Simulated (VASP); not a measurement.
# Band-edge properties of PbO, part 3 of 3

The runs below take PbO at its given cell and follow the band edges through several levels. The cell is generated by rule, not measured, and may not be a known phase.

VASP 6.6.1, plane waves and PAW; the level of theory is named at each step.

Still holding for the runs below: The k-mesh is coarse for a metal.

So far. Step 3 (Bands on a dense mesh): At 54.8 GPa the cell is away from the equilibrium volume of this level: left free, it would expand. Step 5 (Orbitals for bands with HSE06): The run ends at a pressure of 55.17 GPa.

The structure was built from a prototype and need not be the compound's stable phase.

## Step 6: Bands with HSE06

This step: HSE06; plane waves and PAW (Pb_d, O); invented cell (VASP 6.6.1).

A quarter of screened exact exchange corrects much of the semilocal gap error; its cost forces a coarser mesh.

The input, INCAR:

```
SYSTEM = PbO
PREC = Accurate
ENCUT = 520
EDIFF = 1E-06
NELM = 100
ISMEAR = 0
SIGMA = 0.02
LREAL = .FALSE.
ALGO = Normal
LHFCALC = .TRUE.
AEXX = 0.25
GGA = PE
HFSCREEN = 0.2
LASPH = .TRUE.
NBANDS = 16
PRECFOCK = Fast
LORBIT = 11
LWAVE = .FALSE.
LCHARG = .FALSE.
KPAR = 4
ISIF = 2
```

The input, POSCAR:

```
PbO
1.0
    0.0000000000      2.4826100000      2.4826100000
    2.4826100000      0.0000000000      2.4826100000
    2.4826100000      2.4826100000      0.0000000000
Pb O
1 1
Direct
    0.0000000000      0.0000000000      0.0000000000
    0.2500000000      0.2500000000      0.2500000000
```

The input, KPOINTS:

```
Automatic mesh
0
Gamma
6 6 6
0 0 0
```

The input, KPOINTS_OPT:

```
Line mode
8
Line-mode
Reciprocal
  0.00000000   0.00000000   0.00000000 GAMMA
  0.50000000   0.00000000   0.50000000 X

  0.50000000   0.00000000   0.50000000 X
  0.50000000   0.25000000   0.75000000 W

  0.50000000   0.25000000   0.75000000 W
  0.37500000   0.37500000   0.75000000 K

  0.37500000   0.37500000   0.75000000 K
  0.00000000   0.00000000   0.00000000 GAMMA

  0.00000000   0.00000000   0.00000000 GAMMA
  0.50000000   0.50000000   0.50000000 L

  0.50000000   0.50000000   0.50000000 L
  0.62500000   0.25000000   0.62500000 U

  0.62500000   0.25000000   0.62500000 U
  0.50000000   0.25000000   0.75000000 W

  0.50000000   0.25000000   0.75000000 W
  0.50000000   0.50000000   0.50000000 L

  0.50000000   0.50000000   0.50000000 L
  0.37500000   0.37500000   0.75000000 K

  0.62500000   0.25000000   0.62500000 U
  0.50000000   0.00000000   0.50000000 X
```

PAW data sets: Pb_d and O (PBE family, release 64).

The run starts from files that an earlier step left in the folder.

The run is started by

```
$ mpirun -np 4 vasp_std
```

Output:

```text
[banner, memory and clock lines left out]
running    4 mpi-ranks, on    1 nodes
 distrk:  each k-point on    1 cores,    4 groups
 distr:  one band on    1 cores,    1 groups

 POSCAR found type information on POSCAR PbO
 POSCAR found :  2 types and       2 ions
 LDA part: xc-table for (Slater+PW92), standard interpolation
 found WAVECAR, reading the header
 POSCAR, INCAR and KPOINTS ok, starting setup
 FFT: planning ... GRIDC
 FFT: planning ... GRID_SOFT
 FFT: planning ... GRID
 reading WAVECAR
 the WAVECAR file was read successfully
 initial charge from wavefunction
 entering main loop
       N       E                     dE             d eps       ncg     rms          rms(c)
DAV:   1    -0.110223763271E+02   -0.11022E+02   -0.45098E-01   624   0.891E+00    0.566E-01
DAV:   2    -0.110232289577E+02   -0.85263E-03   -0.37245E-02   592   0.149E+00    0.313E-01
DAV:   3    -0.110222517439E+02    0.97721E-03   -0.56155E-03   720   0.675E-01    0.212E-01
DAV:   4    -0.110219826032E+02    0.26914E-03   -0.37637E-04   688   0.349E-01    0.119E-01
DAV:   5    -0.110218809520E+02    0.10165E-03   -0.25656E-04   656   0.173E-01    0.556E-02
DAV:   6    -0.110218585224E+02    0.22430E-04   -0.21940E-05   800   0.483E-02    0.319E-02
DAV:   7    -0.110218518350E+02    0.66874E-05   -0.93984E-06   736   0.324E-02    0.197E-02
DAV:   8    -0.110218513002E+02    0.53476E-06   -0.26613E-06   560   0.152E-02
   1 F= -.11021851E+02 E0= -.11021602E+02  d E =-.499338E-03
 Start KPOINTS_OPT (optional k-point list driver)
k-point batch [1-16\80]
       N       E                     dE             ncg
DAV:   1     0.163953681417E+04   -0.81323E+04      528
DAV:   2    -0.138109061894E+04   -0.30206E+04      600
DAV:   3    -0.158609414377E+04   -0.20500E+03      608
DAV:   4    -0.159162333202E+04   -0.55292E+01      728
DAV:   5    -0.159175734479E+04   -0.13401E+00      800
DAV:   6    -0.159176133250E+04   -0.39877E-02      792
DAV:   7    -0.159176146281E+04   -0.13031E-03      824
DAV:   8    -0.159176146385E+04   -0.10386E-05      576
DAV:   9    -0.159176146391E+04   -0.59781E-07      616
[...]
k-point batch [65-80\80]
       N       E                     dE             ncg
DAV:   1     0.149055691674E+04   -0.11798E+05      520
DAV:   2    -0.140547914241E+04   -0.28960E+04      648
DAV:   3    -0.159452894119E+04   -0.18905E+03      576
DAV:   4    -0.159906125511E+04   -0.45323E+01      720
DAV:   5    -0.159921034160E+04   -0.14909E+00      816
DAV:   6    -0.159921503330E+04   -0.46917E-02      784
DAV:   7    -0.159921516526E+04   -0.13196E-03      824
DAV:   8    -0.159921516632E+04   -0.10600E-05      576
DAV:   9    -0.159921516639E+04   -0.65284E-07      632
```

Elapsed: 8.1 min, on 4 MPI ranks of Intel Xeon 6975P-C (Granite Rapids), shared host; peak memory 1.2 GiB.

OUTCAR, selected parts (step 6):

```text
   k-points           NKPTS =     16   k-points in BZ     NKDIM =    216   number of bands    NBANDS=     16

   NELECT =      20.0000    total number of electrons

  exchange ACFDT corr.  =         0.00000000  see jH, gK, PRB 81, 115126

 E-fermi :   9.6836

 k-point     1 :       0.0000    0.0000    0.0000
  band No.  band energies     occupation
    ...
      6      -9.5794      2.00000
      7       1.2625      2.00000
      8       4.3468      2.00000
      9       4.3468      2.00000
     10       4.3468      2.00000
     11      16.4260      0.00000
     12      16.4260      0.00000
     13      16.4260      0.00000
     14      20.8822      0.00000
     15      23.2293      0.00000
    ...

  Total        9.9430852      9.9430852      9.9430852      0.0000000     -0.0000000      0.0000000
  in kB      520.5665374    520.5665374    520.5665374      0.0000000     -0.0000000      0.0000000
  external PRESSURE =     520.5665374 kB  Pullay stress =       0.0000000 kB

 POSITION                                       TOTAL-FORCE (eV/Angst)
 -----------------------------------------------------------------------------------
      0.00000      0.00000      0.00000        -0.000000     -0.000000     -0.000000
      1.24131      1.24131      1.24131         0.000000      0.000000      0.000000
 -----------------------------------------------------------------------------------
    total drift:                                0.000002      0.000004      0.000003

  FREE ENERGIE OF THE ION-ELECTRON SYSTEM (eV)
  ---------------------------------------------------
  free  energy   TOTEN  =       -11.0218513002 eV

  energy  without entropy=      -11.0213519625  energy(sigma->0) =      -11.02160163

[... 7 parts as in an earlier step ...]

[... 9 further parts left out ...]
```

The PAW data sets were made with PBE, which is usual practice but a small mismatch for other functionals.

This step gave:

```yaml
scf_cycles: 8
free_energy_toten: -11.02 eV
energy_at_zero_smearing: -11.02 eV
fermi_energy: 9.684 eV
pressure: 52.06 GPa
```

Electronic bands along the path, in eV, zero at the Fermi level; # counts the bands kept:

| point | #1 | #2 | #3 | #4 | #5 | #6 | #7 |
| --- | --- | --- | --- | --- | --- | --- | --- |
| Γ | -8.42 | -5.34 | -5.34 | -5.34 | 6.74 | 6.74 | 6.74 |
| 0.57 of the way | -10.26 | -6.72 | -6.72 | -2.77 | 2.13 | 7.14 | 7.14 |
| X | -11.43 | -7.57 | -7.57 | -0.74 | -0.11 | 6.16 | 7.79 |
| 0.43 of the way | -11.41 | -7.82 | -7.69 | -0.05 | 0.02 | 5.89 | 6.54 |
| W | -11.39 | -8.17 | -7.87 | 0.02 | 1.86 | 4.18 | 5.66 |
| 0.43 of the way | -11.40 | -8.31 | -7.54 | -0.12 | 1.45 | 4.51 | 6.09 |
| K | -11.43 | -8.43 | -7.12 | -0.38 | 1.02 | 4.74 | 7.49 |
| 0.43 of the way | -10.67 | -7.32 | -5.97 | -2.70 | 3.08 | 4.44 | 7.46 |
| Γ | -8.42 | -5.34 | -5.34 | -5.34 | 6.74 | 6.74 | 6.74 |
| 0.43 of the way | -9.65 | -5.68 | -5.68 | -4.48 | 3.77 | 7.02 | 7.02 |
| L | -11.92 | -6.20 | -6.20 | -3.32 | 2.11 | 6.93 | 6.93 |
| 0.43 of the way | -11.71 | -7.36 | -6.47 | -2.05 | 2.16 | 5.02 | 7.11 |
| U | -11.43 | -8.43 | -7.12 | -0.38 | 1.02 | 4.74 | 7.49 |
| 0.43 of the way | -11.41 | -8.36 | -7.38 | -0.21 | 1.27 | 4.62 | 6.44 |
| W | -11.39 | -8.17 | -7.87 | 0.02 | 1.86 | 4.18 | 5.66 |
| 0.43 of the way | -11.52 | -8.02 | -6.90 | -1.08 | 2.16 | 4.16 | 6.83 |
| L | -11.92 | -6.20 | -6.20 | -3.32 | 2.11 | 6.93 | 6.93 |
| 0.57 of the way | -11.59 | -7.85 | -6.64 | -1.48 | 2.08 | 4.49 | 7.22 |
| K | -11.43 | -8.43 | -7.12 | -0.38 | 1.02 | 4.74 | 7.49 |
| jump to U | -11.43 | -8.43 | -7.12 | -0.38 | 1.02 | 4.74 | 7.49 |
| 0.57 of the way | -11.42 | -7.84 | -7.48 | -0.41 | -0.04 | 5.89 | 7.72 |
| X | -11.43 | -7.57 | -7.57 | -0.74 | -0.11 | 6.16 | 7.79 |

Of the projections kept (Pb, O), the largest for each band there; the rest of the weight can lie on other orbitals:

```
point       #1      #2      #3       #4       #5       #6       #7
    Γ  Pb 0.69  O 0.85  O 0.85   O 0.85  Pb 1.00  Pb 1.00  Pb 1.00
    X  Pb 0.67  O 0.75  O 0.75  Pb 0.86  Pb 0.50   O 0.54  Pb 0.58
    W  Pb 0.66  O 0.70  O 0.70   O 0.57  Pb 0.50  Pb 0.83   O 0.69
    K  Pb 0.66  O 0.67  O 0.76  Pb 0.51  Pb 0.59   O 0.58  Pb 0.67
    Γ  Pb 0.69  O 0.85  O 0.85   O 0.85  Pb 1.00  Pb 1.00  Pb 1.00
    L  Pb 0.63  O 0.81  O 0.81  Pb 0.67   O 0.72  Pb 0.92  Pb 0.92
```

The electronic bands as a text plot (rows in eV, shown from -8.0 to 5.7 only):

```
    5.4 |                     *                   *   *
    4.8 |  *            **     *    *       *  **    *    *   *
    4.2 |            ***    **               **  ****      ***
    3.7 |                 **  *      *
    3.1 |   *               **        *
    2.5 |                  *           *
    2.0 |    **       *   *             ******    ***********
    1.4 |      *     * **                     * **           *
    0.8 |                *                     *              *
    0.3 |       *  ****                           *
   -0.3 |        ***   ***                    **** **        ****
   -0.9 |        **       *                  *              *   *
   -1.5 |       *          *                               *
   -2.0 |      *                            *        *    *
   -2.6 |    **             **             *          *
   -3.2 |                               ***            ***
   -3.7 |   *                 *        *
   -4.3 |  *                   *     **
   -4.9 | *                     **  *
   -5.4 |**                   ********
   -6.0 |  **               ** *      *****            ***
   -6.6 |    **           **  *           ****       *** ****
   -7.1 |      *        **  **              * ***   * *   *  **
   -7.7 |       ********                         *** *     *   **
         Γ       X    W  K        Γ      L     U  W     L   K|U X
```

## Step 7: Results

```yaml
gap_pbe: none
gap_with_spin_orbit_coupling: none
gap_hse06_without_spin_orbit_coupling: none
```

In words: At this level the bands overlap or touch. Masses were not obtained, since there is no gap at this level. The strain response was not obtained, since there is no gap at this level.

[Lines on the potential files, build, host, timing and source positions are cut from VASP's logs without a mark.]

[Logs are printed without paths, hosts, clocks, repeated set-up lines and the standing remarks that a program may print on its own settings, such as how far it seeks lower states.]

[Hosts, paths, dates, database ids (printed as entryN), source tags and the programs' standing remarks are cut or masked in the printed files.]

[In band tables of VASP the shares of atoms and orbitals are scaled to a sum of 1 inside the atoms' spheres.]
